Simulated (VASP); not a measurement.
# VBiO4 with r2SCAN: from relaxation to properties

Aim: relax VBiO4, then compute properties on the relaxed cell. The steps: full relaxation (r2SCAN), density, ELF and potential (r2SCAN), bands along the symmetry lines (r2SCAN), total and projected DOS (r2SCAN) and bands along the symmetry lines (r2SCAN + SOC). The start is a computed cell from the Materials Project.

Program: VASP 6.6.1. Level of theory: r2SCAN, spin-polarised from a ferromagnetic start; plane waves and PAW (V_sv, Bi_d, O), in the first sound run; inputs show where later runs differ. Results are calculated unless marked as measured.

### 1. Set-up

Before any relaxation, the start is as follows. The structure is tetragonal, space group I4_1/a (No. 88). Conventional cell: a = 5.122 Å, b = 5.122 Å, c = 11.592 Å, α = 90.00°, β = 90.00°, γ = 90.00°. Nearest to V lie 4 O at 1.73 Å. Nearest to Bi lie 8 O at 2.42 to 2.47 Å. Nearest to O lie 1 V at 1.73 Å and 2 Bi at 2.42 to 2.47 Å. Farther neighbours and most contacts between anions are not listed.

Coordinates:

```
V Bi O
1.0
    -5.12211    0.00000    0.00000
     0.00000    5.12211    0.00000
     2.56105   -2.56105   -5.79606
V Bi O
2 2 8
Direct
  0.50000 0.50000 0.00000
  0.25000 0.75000 0.50000
  0.00000 0.00000 0.00000
  0.75000 0.25000 0.50000
  0.43810 0.32910 0.15825
  0.07910 0.97016 0.65825
  0.57915 0.68810 0.65825
  0.72016 0.82915 0.15825
  0.02984 0.42085 0.34175
  0.17085 0.56190 0.84175
  0.31190 0.92090 0.34175
  0.67090 0.27984 0.84175
```

### 2. Full relaxation (r2SCAN)

The start need not lie at this functional's minimum. ISIF = 3 frees volume, shape and positions, and EDIFFG sets the threshold on forces and stress at which the search stops. r2SCAN adds the kinetic-energy density, costs more than a GGA and is run with LASPH.

File INCAR:

```
SYSTEM = VBiO4
PREC = Accurate
ENCUT = 520
EDIFF = 1E-06
NELM = 100
ISMEAR = 0
SIGMA = 0.05
LREAL = .FALSE.
ALGO = Normal
METAGGA = R2SCAN
LASPH = .TRUE.
NBANDS = 73
ISPIN = 2
MAGMOM = 2 2 0 0 0 0 0 0 0 0 0 0
LMAXMIX = 4
LORBIT = 11
LWAVE = .FALSE.
LCHARG = .FALSE.
KPAR = 8
IBRION = 2
NSW = 60
ISIF = 3
EDIFFG = -0.01
```

File POSCAR:

```
VBiO4
1.0
   -5.1221058400      0.0000000000      0.0000000000
    0.0000000000      5.1221058400      0.0000000000
    2.5610529200     -2.5610529200     -5.7960647000
V Bi O
2 2 8
Direct
    0.5000000000      0.5000000000      0.0000000000
    0.2500000000      0.7500000000      0.5000000000
    0.0000000000      0.0000000000      0.0000000000
    0.7500000000      0.2500000000      0.5000000000
    0.4380972400      0.3291035000      0.1582524100
    0.0791035000      0.9701551700      0.6582524100
    0.5791489100      0.6880972400      0.6582524100
    0.7201551700      0.8291489100      0.1582524100
    0.0298448300      0.4208510900      0.3417475900
    0.1708510900      0.5619027600      0.8417475900
    0.3119027600      0.9208965000      0.3417475900
    0.6708965000      0.2798448300      0.8417475900
```

File KPOINTS:

```
Automatic mesh
0
Gamma
4 4 4
0 0 0
```

The projector-augmented-wave data sets are V_sv, Bi_d and O (PBE family, release 64).

Run with:

```sh
> mpirun -np 8 vasp_std
```

The program printed:

```text
[banner, memory and clock lines left out]
running    8 mpi-ranks, on    1 nodes
 distrk:  each k-point on    1 cores,    8 groups
 distr:  one band on    1 cores,    1 groups

 POSCAR found type information on POSCAR V BiO
 POSCAR found :  3 types and      12 ions
|                                                                             |
|           W    W    AA    RRRRR   N    N  II  N    N   GGGG   !!!           |
|           W    W   A  A   R    R  NN   N  II  NN   N  G    G  !!!           |
|           W    W  A    A  R    R  N N  N  II  N N  N  G       !!!           |
|           W WW W  AAAAAA  RRRRR   N  N N  II  N  N N  G  GGG   !            |
|           WW  WW  A    A  R   R   N   NN  II  N   NN  G    G                |
|           W    W  A    A  R    R  N    N  II  N    N   GGGG   !!!           |
|                                                                             |
|     For optimal performance we recommend to set                             |
|       NCORE = 2 up to number-of-cores-per-socket                            |
|     NCORE specifies how many cores store one orbital (NPAR=cpu/NCORE).      |
|     This setting can greatly improve the performance of VASP for DFT.       |
|     The default, NCORE=1 might be grossly inefficient on modern             |
|     multi-core architectures or massively parallel machines. Do your        |
|     Unfortunately you need to use the default for GW and RPA                |
|     calculations (for HF NCORE is supported but not extensively tested      |
|     yet).                                                                   |
|                                                                             |

|                                                                             |
|               ----> ADVICE to this user running VASP <----                  |
|                                                                             |
|     You enforced a specific xc type in the INCAR file but a different       |
|     [... a line on the potential file left out ...]
|     I HOPE YOU KNOW WHAT YOU ARE DOING!                                     |
|                                                                             |

 LDA part: xc-table for (None), standard interpolation
 POSCAR, INCAR and KPOINTS ok, starting setup
 FFT: planning ... GRIDC
 FFT: planning ... GRID_SOFT
 FFT: planning ... GRID
 WAVECAR not read
 entering main loop
       N       E                     dE             d eps       ncg     rms          rms(c)
DAV:   1     0.141292571567E+04    0.14129E+04   -0.54271E+04  4104   0.172E+03
DAV:   2    -0.193947066725E+02   -0.14323E+04   -0.13283E+04  4288   0.531E+02
DAV:   3    -0.258368319918E+03   -0.23897E+03   -0.22583E+03  4443   0.217E+02
DAV:   4    -0.273891922523E+03   -0.15524E+02   -0.15283E+02  4783   0.584E+01
DAV:   5    -0.274406299608E+03   -0.51438E+00   -0.51386E+00  4984   0.117E+01    0.748E+01
DAV:   6    -0.225774305280E+03    0.48632E+02   -0.81036E+01  4712   0.929E+01    0.341E+01
DAV:   7    -0.224425556535E+03    0.13487E+01   -0.80521E+01  4242   0.779E+01    0.330E+01
DAV:   8    -0.219495654084E+03    0.49299E+01   -0.65159E+00  4270   0.164E+01    0.139E+01
DAV:   9    -0.218524244742E+03    0.97141E+00   -0.14182E+00  4704   0.876E+00    0.462E+00
DAV:  10    -0.218521793061E+03    0.24517E-02   -0.28112E-01  4600   0.346E+00    0.199E+00
DAV:  11    -0.218532285382E+03   -0.10492E-01   -0.19500E-01  4509   0.246E+00    0.166E+00
DAV:  12    -0.218514349137E+03    0.17936E-01   -0.42584E-02  4556   0.160E+00    0.354E-01
DAV:  13    -0.218514700223E+03   -0.35109E-03   -0.79227E-03  5288   0.443E-01    0.185E-01
DAV:  14    -0.218514688278E+03    0.11946E-04   -0.14433E-03  4843   0.259E-01    0.194E-01
DAV:  15    -0.218514629541E+03    0.58737E-04   -0.29373E-04  4636   0.120E-01    0.706E-02
DAV:  16    -0.218514599783E+03    0.29757E-04   -0.55439E-05  4682   0.557E-02    0.137E-02
DAV:  17    -0.218514600846E+03   -0.10621E-05   -0.19356E-05  4087   0.240E-02    0.203E-02
DAV:  18    -0.218514600325E+03    0.52067E-06   -0.34910E-06  3754   0.169E-02
   1 F= -.21851460E+03 E0= -.21851460E+03  d E =-.218515E+03  mag=    -0.0000
 curvature:   0.00 expect dE= 0.000E+00 dE for cont linesearch  0.000E+00
 trial: gam= 0.00000 g(F)=  0.172E-01 g(S)=  0.340E-03 ort = 0.000E+00 (trialstep = 0.100E+01)
 search vector abs. value=  0.175E-01
 bond charge predicted
       N       E                     dE             d eps       ncg     rms          rms(c)
DAV:   1    -0.218522810823E+03   -0.82100E-02   -0.47537E+00  4088   0.862E+00    0.111E+00
DAV:   2    -0.218530523773E+03   -0.77130E-02   -0.18022E-01  4586   0.291E+00    0.264E+00
DAV:   3    -0.218520455390E+03    0.10068E-01   -0.12191E-02  4251   0.927E-01    0.157E+00
DAV:   4    -0.218517791724E+03    0.26637E-02   -0.72535E-03  4430   0.518E-01    0.481E-01
DAV:   5    -0.218517669939E+03    0.12179E-03   -0.70116E-04  4653   0.150E-01    0.258E-01
DAV:   6    -0.218517574535E+03    0.95404E-04   -0.19791E-04  4518   0.125E-01    0.219E-02
DAV:   7    -0.218517570202E+03    0.43329E-05   -0.29598E-05  4970   0.424E-02    0.980E-03
DAV:   8    -0.218517570272E+03   -0.69685E-07   -0.27937E-06  3980   0.744E-03
   2 F= -.21851757E+03 E0= -.21851757E+03  d E =-.296995E-02  mag=    -0.0000
[...]
3 F= -.21851992E+03 E0= -.21851992E+03  d E =-.532217E-02  mag=     0.0000
[...]
4 F= -.21852051E+03 E0= -.21852051E+03  d E =-.589045E-03  mag=     0.0000
[...]
5 F= -.21852136E+03 E0= -.21852136E+03  d E =-.144186E-02  mag=    -0.0000
[...]
6 F= -.21852136E+03 E0= -.21852136E+03  d E =-.144091E-02  mag=     0.0000
[...]
7 F= -.21852143E+03 E0= -.21852143E+03  d E =-.685359E-04  mag=     0.0000
[...]
8 F= -.21852152E+03 E0= -.21852152E+03  d E =-.153894E-03  mag=     0.0000
 curvature:  -1.92 expect dE=-0.172E-03 dE for cont linesearch -0.646E-07
 trial: gam= 0.92809 g(F)=  0.815E-04 g(S)=  0.792E-05 ort = 0.179E-05 (trialstep = 0.730E+00)
 search vector abs. value=  0.175E-03
 bond charge predicted
       N       E                     dE             d eps       ncg     rms          rms(c)
DAV:   1    -0.218521539695E+03   -0.22905E-04   -0.25404E-02  4250   0.634E-01    0.929E-02
DAV:   2    -0.218521554679E+03   -0.14984E-04   -0.54252E-04  4153   0.104E-01    0.766E-02
DAV:   3    -0.218521552556E+03    0.21239E-05   -0.29479E-05  4560   0.490E-02    0.177E-02
DAV:   4    -0.218521548800E+03    0.37554E-05   -0.15293E-05  4336   0.355E-02    0.178E-02
DAV:   5    -0.218521548238E+03    0.56221E-06   -0.34439E-06  3674   0.139E-02
   9 F= -.21852155E+03 E0= -.21852155E+03  d E =-.309447E-04  mag=    -0.0000
 trial-energy change:   -0.000031  1 .order   -0.000034   -0.000067   -0.000002
 step:   0.7527(harm=  0.7527)  dis= 0.00076  next Energy=  -218.521552 (dE=-0.343E-04)
 reached required accuracy - stopping structural energy minimisation
```

It took 8.4 min on 8 MPI ranks of Intel Xeon 6975P-C (Granite Rapids), shared host; peak memory 4.6 GiB.

The logs omit lines about the potential files and the build; timing stands in the text.

From OUTCAR (step 2):

```text
ion  position               nearest neighbor table
   1  0.500  0.500  0.000-   8 1.73  12 1.73  10 1.73   5 1.73
   2  0.250  0.750  0.500-   6 1.73   9 1.73   7 1.73  11 1.73
   3  0.000  0.000  0.000-   5 2.42  10 2.42   8 2.42  12 2.42   6 2.47   9 2.47  11 2.47   7 2.47
                             4 3.87   4 3.87   4 3.87   4 3.87
   4  0.750  0.250  0.500-   7 2.42  11 2.42   9 2.42   6 2.42   8 2.47  12 2.47   5 2.47  10 2.47
                             3 3.87   3 3.87   3 3.87   3 3.87
   5  0.438  0.329  0.158-   1 1.73   3 2.42   4 2.47
   6  0.079  0.970  0.658-   2 1.73   4 2.42   3 2.47
   7  0.579  0.688  0.658-   2 1.73   4 2.42   3 2.47
   8  0.720  0.829  0.158-   1 1.73   3 2.42   4 2.47
   9  0.030  0.421  0.342-   2 1.73   4 2.42   3 2.47
  10  0.171  0.562  0.842-   1 1.73   3 2.42   4 2.47
  11  0.312  0.921  0.342-   2 1.73   4 2.42   3 2.47
  12  0.671  0.280  0.842-   1 1.73   3 2.42   4 2.47

  LATTYP: Found a body centered tetragonal cell.
 ALAT       =     5.1221058400
 C/A-ratio  =     2.2631569441

 Subroutine GETGRP returns: Found  8 space group operations
 (whereof  4 operations were pure point group operations)

The static configuration has the point symmetry S_4 .
 The point group associated with its full space group is C_4h.

 Found     14 irreducible k-points:

   k-points           NKPTS =     14   k-points in BZ     NKDIM =     14   number of bands    NBANDS=     73

   dimension x,y,z NGX =    40 NGY =   40 NGZ =   54
   dimension x,y,z NGXF=    80 NGYF=   80 NGZF=  108

   ENCUT  =  520.0 eV  38.22 Ry    6.18 a.u.   9.52  9.52 12.71*2*pi/ulx,y,z

   NELECT =     104.0000    total number of electrons

 k-points in reciprocal lattice and weights: Automatic mesh
   0.00000000  0.00000000  0.00000000       0.016
   0.25000000  0.00000000 -0.00000000       0.125
   0.50000000  0.00000000 -0.00000000       0.062
   0.25000000  0.25000000 -0.00000000       0.125
   0.50000000  0.25000000 -0.00000000       0.125
   0.25000000  0.50000000  0.25000000       0.125
  -0.25000000  0.25000000  0.00000000       0.062
   0.50000000  0.50000000 -0.00000000       0.031
   0.00000000  0.00000000  0.25000000       0.031
[...]
0.50000000  0.50000000  0.25000000       0.031
   0.00000000  0.00000000  0.50000000       0.016

 average (electrostatic) potential at core
       1 -80.9746       2 -80.9746       3-112.1649       4-112.1649       5 -73.2010
       6 -73.2010       7 -73.2010       8 -73.2010       9 -73.2010      10 -73.2010
      11 -73.2010      12 -73.2010

 E-fermi :   4.6882

 spin component 1
 k-point     1 :       0.0000    0.0000    0.0000
  band No.  band energies     occupation
    ...
     48       2.8158      1.00000
     49       3.4989      1.00000
     50       3.7238      1.00000
     51       3.7238      1.00000
     52       3.9579      1.00000
     53       7.1678      0.00000
     54       7.6241      0.00000
     55       7.8661      0.00000
     56       8.1256      0.00000
     57       8.8731      0.00000
    ...

 k-point     2 :       0.2500    0.0000   -0.0000
  band No.  band energies     occupation
    ...
     48       3.1418      1.00000
     49       3.5770      1.00000
     50       3.6123      1.00000
     51       3.6821      1.00000
     52       4.0422      1.00000
     53       7.1986      0.00000
     54       7.5246      0.00000
     55       7.6679      0.00000
     56       7.8066      0.00000
     57       8.5609      0.00000
    ...

 k-point     3 :       0.5000    0.0000   -0.0000
  band No.  band energies     occupation
    ...
     48       3.2273      1.00000
     49       3.3100      1.00000
     50       3.4380      1.00000
     51       3.9189      1.00000
     52       4.3407      1.00000
     53       6.9318      0.00000
     54       7.3730      0.00000
     55       7.7761      0.00000
     56       7.7835      0.00000
     57       8.5086      0.00000
    ...

 k-point     4 :       0.2500    0.2500   -0.0000
  band No.  band energies     occupation
    ...
     48       3.2453      1.00000
     49       3.3997      1.00000
     50       3.6061      1.00000
     51       3.7683      1.00000
     52       4.1929      1.00000
     53       7.2315      0.00000
     54       7.4505      0.00000
     55       7.7064      0.00000
     56       7.9483      0.00000
     57       8.3607      0.00000
    ...

 k-point     5 :       0.5000    0.2500   -0.0000
  band No.  band energies     occupation
    ...
     48       3.2480      1.00000
     49       3.2981      1.00000
     50       3.4731      1.00000
     51       3.9458      1.00000
     52       4.4010      1.00000
     53       7.0414      0.00000
     54       7.5946      0.00000
     55       7.7688      0.00000
     56       7.7843      0.00000
     57       8.3060      0.00000
    ...

 k-point     6 :       0.2500    0.5000    0.2500
  band No.  band energies     occupation
    ...
     48       3.1276      1.00000
     49       3.2722      1.00000
     50       3.5553      1.00000
     51       3.8730      1.00000
     52       4.3754      1.00000
     53       7.1672      0.00000
     54       7.4453      0.00000
     55       7.7707      0.00000
     56       7.9325      0.00000
     57       8.1185      0.00000
    ...

  Total        0.0781299      0.0781299      0.0157891      0.0000087      0.0000000      0.0000000
  in kB        0.8190864      0.8190864      0.1655272      0.0000913      0.0000000      0.0000000
  external PRESSURE =       0.6012334 kB  Pullay stress =       0.0000000 kB

  energy-cutoff  :      520.00
  volume of cell :      152.83
      direct lattice vectors                 reciprocal lattice vectors
    -5.128886877  0.000001128  0.000000000    -0.194974080  0.000000043 -0.086063274
     0.000001128  5.128886877 -0.000000000     0.000000043  0.194974080 -0.086063274
     2.564442875 -2.564444003 -5.809679044    -0.000000000 -0.000000000 -0.172126548

 POSITION                                       TOTAL-FORCE (eV/Angst)
 -----------------------------------------------------------------------------------
      0.00000      0.00000     -5.80968        -0.000000     -0.000000      0.000000
      0.00000      2.56444     -2.90484        -0.000000     -0.000000      0.000000
     -2.56444      2.56444     -5.80968        -0.000000     -0.000000      0.000000
     -2.56444      0.00000     -2.90484        -0.000000     -0.000000      0.000000
     -1.84750      1.28759     -0.91829        -0.001821     -0.005776      0.001725
      1.27686      3.28139     -3.82313         0.005776     -0.001821      0.001725
     -1.27685      1.84750     -3.82313        -0.005776      0.001821      0.001725
     -3.28139      3.84130     -0.91829         0.001821      0.005776      0.001725
      0.71695      1.28759     -1.98655        -0.001821     -0.005776     -0.001725
      1.27686      0.71695     -4.89139         0.005776     -0.001821     -0.001725
     -0.71694      3.84130     -1.98655         0.001821      0.005776     -0.001725
     -1.27686     -0.71695     -4.89139        -0.005776      0.001821     -0.001725
 -----------------------------------------------------------------------------------
    total drift:                                0.000000      0.000000      0.000000

  FREE ENERGIE OF THE ION-ELECTRON SYSTEM (eV)
  ---------------------------------------------------
  free  energy   TOTEN  =      -218.5215482379 eV

  energy  without entropy=     -218.5215482379  energy(sigma->0) =     -218.52154824

 reached required accuracy - stopping structural energy minimisation

 total charge
# of ion       s       p       d       tot
------------------------------------------
    1        2.390   6.420   3.164  11.975
    2        2.390   6.420   3.164  11.975
    3        1.668   0.662  10.010  12.340
    4        1.668   0.662  10.010  12.340
    5        1.588   3.458   0.000   5.045
    6        1.588   3.458   0.000   5.045
    7        1.588   3.458   0.000   5.045
    8        1.588   3.458   0.000   5.045
    9        1.588   3.458   0.000   5.045
   10        1.588   3.458   0.000   5.045
   11        1.588   3.458   0.000   5.045
   12        1.588   3.458   0.000   5.045
--------------------------------------------------
tot         20.818  41.826  26.349  88.993

 magnetization (x)
# of ion       s       p       d       tot
------------------------------------------
    1       -0.000  -0.000   0.000   0.000
    2       -0.000  -0.000   0.000   0.000
    3       -0.000   0.000   0.000  -0.000
    4       -0.000   0.000   0.000  -0.000
    5       -0.000  -0.000   0.000  -0.000
    6       -0.000  -0.000   0.000  -0.000
    7       -0.000  -0.000   0.000  -0.000
    8       -0.000  -0.000   0.000  -0.000
    9       -0.000  -0.000   0.000  -0.000
   10       -0.000  -0.000   0.000  -0.000
   11       -0.000  -0.000   0.000  -0.000
   12       -0.000  -0.000   0.000  -0.000
--------------------------------------------------
tot         -0.000  -0.000   0.000  -0.000

[... 1 further part left out ...]
```

CONTCAR:

```
VBiO4
   1.00000000000000
    -5.1288868774147804    0.0000011280567628    0.0000000000000000
     0.0000011280567628    5.1288868774147804   -0.0000000000000000
     2.5644428746790089   -2.5644440027357716   -5.8096790438547483
  V               Bi              O
     2     2     8
Direct
     0.5000000000000000    0.5000000000000000    1.0000000000000000
     0.2500000000000000    0.7500000000000000    0.5000000000000000
     1.0000000000000000    1.0000000000000000    1.0000000000000000
     0.7500000000000000    0.2500000000000000    0.5000000000000000
     0.4392454574767246    0.3300775792758924    0.1580624155421201
     0.0800775792758924    0.9688169580653884    0.6580624155421202
     0.5779848362662277    0.6892454574767247    0.6580624155421202
     0.7188169580653884    0.8279848362662277    0.1580624155421201
     0.0311830419346116    0.4220151637337723    0.3419375844578799
     0.1720151637337723    0.5607545425232753    0.8419375844578798
     0.3107545425232754    0.9199224207241076    0.3419375844578799
     0.6699224207241076    0.2811830419346117    0.8419375844578798
```

The moments of the start collapse, so the state is non-magnetic; other starts or orders were not tried. The gap is read on the k-mesh alone, so it is an upper bound where the band edges lie off the mesh. The PAW data sets were made with PBE, which is usual practice but a small mismatch for other functionals. The run keeps the 8 symmetry operations of its start, so it cannot find a distortion of lower symmetry.

(Part 1 of 5 ends here.)

[Lines on the potential files, build, host, timing and source positions are cut from VASP's logs without a mark.]

[Logs are printed without paths, hosts, clocks, repeated set-up lines and the standing remarks that a program may print on its own settings, such as how far it seeks lower states.]

[Hosts, paths, dates, database ids (printed as entryN), source tags and the programs' standing remarks are cut or masked in the printed files.]

[A measured line is paired with the nearest computed mode of its activity, which favours agreement.]

[In band tables of VASP the shares of atoms and orbitals are scaled to a sum of 1 inside the atoms' spheres.]
